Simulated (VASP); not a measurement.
All values below come from PBEsol GGA, VASP's PBE PAW potentials (set 64) (plane waves; VASP).

VASP ran on this input.

### INCAR
```
# general
SYSTEM  = LiTaO3
PREC    = Accurate
ENCUT   = 320
LREAL   = F   # projection in real space or not
LASPH   = T

# electronic loop
EDIFF   = 1E-6   # SCF stop (eV)
NELM    = 100   # most electronic steps
ALGO    = Normal   # blocked Davidson
LMAXMIX = 6

# smearing
ISMEAR  = 0   # Gaussian
SIGMA   = 0.01

# functional
GGA     = PS   # PBEsol

# ions
ISIF    = 2   # forces and stress, cell fixed

# output
LWAVE   = F
LCHARG  = F
```

POSCAR:
```
LiTaO3
4.6054330
  0.5573808152   0.3218040519   1.0000000000
 -0.5573808152   0.3218040519   1.0000000000
  0.0000000000  -0.6436078866   1.0000000000
Li Ta O
2 2 6
Cart
  0.0000000000   0.0000001556   2.1503400000
 -0.0000000000   0.0000000471   0.6503400000
  0.0000000000   0.0000000001   0.0016290000
 -0.0000000000   0.0000001087   1.5016290000
  0.2172893370   0.2879116781   1.2944900000
 -0.3579834024   0.0442223966   1.2944900000
  0.1406940654  -0.3321337935   1.2944900000
 -0.1406940654   0.3114742016   1.7944900000
  0.3400914782  -0.0338922652   1.7944900000
 -0.1993974128  -0.2775815467   1.7944900000
```

### KPOINTS
```
Automatic mesh
0
Gamma
8 8 8
0.5 0.5 0.5
```

POTCAR, in this order: Li_sv Ta_pv O (PBE.64 set). Program: vasp_std.

Output

### OSZICAR
```
       N       E                     dE             d eps       ncg     rms          rms(c)
DAV:   1     0.457909777792E+03    0.45791E+03   -0.27142E+04  4752   0.126E+03
DAV:   2    -0.674095283740E+02   -0.52532E+03   -0.50902E+03  5692   0.388E+02
DAV:   3    -0.101704721793E+03   -0.34295E+02   -0.34147E+02  6234   0.999E+01
DAV:   4    -0.103025320788E+03   -0.13206E+01   -0.13196E+01  6654   0.168E+01
DAV:   5    -0.103100941682E+03   -0.75621E-01   -0.75618E-01  5648   0.248E+00    0.515E+01
DAV:   6    -0.894398822057E+02    0.13661E+02   -0.60332E+01  5052   0.453E+01    0.215E+01
DAV:   7    -0.891183638698E+02    0.32152E+00   -0.30473E+00  5298   0.951E+00    0.116E+01
DAV:   8    -0.890061750418E+02    0.11219E+00   -0.43730E-01  5340   0.420E+00    0.706E-01
DAV:   9    -0.890021190215E+02    0.40560E-02   -0.33198E-02  6234   0.109E+00    0.267E-01
DAV:  10    -0.890016548323E+02    0.46419E-03   -0.81475E-03  5362   0.602E-01    0.571E-02
DAV:  11    -0.890017861197E+02   -0.13129E-03   -0.82247E-04  5280   0.175E-01    0.372E-02
DAV:  12    -0.890018268899E+02   -0.40770E-04   -0.10692E-04  5920   0.641E-02    0.943E-03
DAV:  13    -0.890018278641E+02   -0.97413E-06   -0.12174E-05  5056   0.228E-02    0.314E-03
DAV:  14    -0.890018279561E+02   -0.92081E-07   -0.10105E-06  2680   0.694E-03
   1 F= -.89001828E+02 E0= -.89001828E+02  d E =-.161294E-71
```

**OUTCAR**
```
------------------------ aborting loop because EDIFF is reached ----------------------------------------
  FORCE on cell =-STRESS in cart. coord.  units (eV):
  Direction    XX          YY          ZZ          XY          YZ          ZX
  --------------------------------------------------------------------------------------
  Total      -21.1660347    -21.1660368    -21.6312146      0.0000000     -0.0000016      0.0000000
  in kB     -322.5848769   -322.5849085   -329.6745375      0.0000000     -0.0000239      0.0000000
  external PRESSURE =    -324.9481077 kB  Pullay stress =       0.0000000 kB
  volume of cell :      105.13
      direct lattice vectors                 reciprocal lattice vectors
     2.566980000  1.482047000  4.605433000     0.194781416  0.112457098  0.072378275
    -2.566980000  1.482047000  4.605433000    -0.194781416  0.112457098  0.072378275
     0.000000000 -2.964093000  4.605433000     0.000000000 -0.224914195  0.072378299
  FREE ENERGIE OF THE ION-ELECTRON SYSTEM (eV)
  ---------------------------------------------------
  free  energy   TOTEN  =       -89.0018279561 eV

  energy  without entropy=      -89.0018279561  energy(sigma->0) =      -89.00182796
```
(Selected blocks of OUTCAR.)

At this cut-off the stress carries a Pulay error, which pulls relaxed volumes low.

The structure comes from a computed database's LiTaO3 entry; how it stands against other phases isn't given here. The cell was not relaxed at this level. The run is one of a series of settings (ENCUT = 320 against the base run), some of them coarse on purpose.
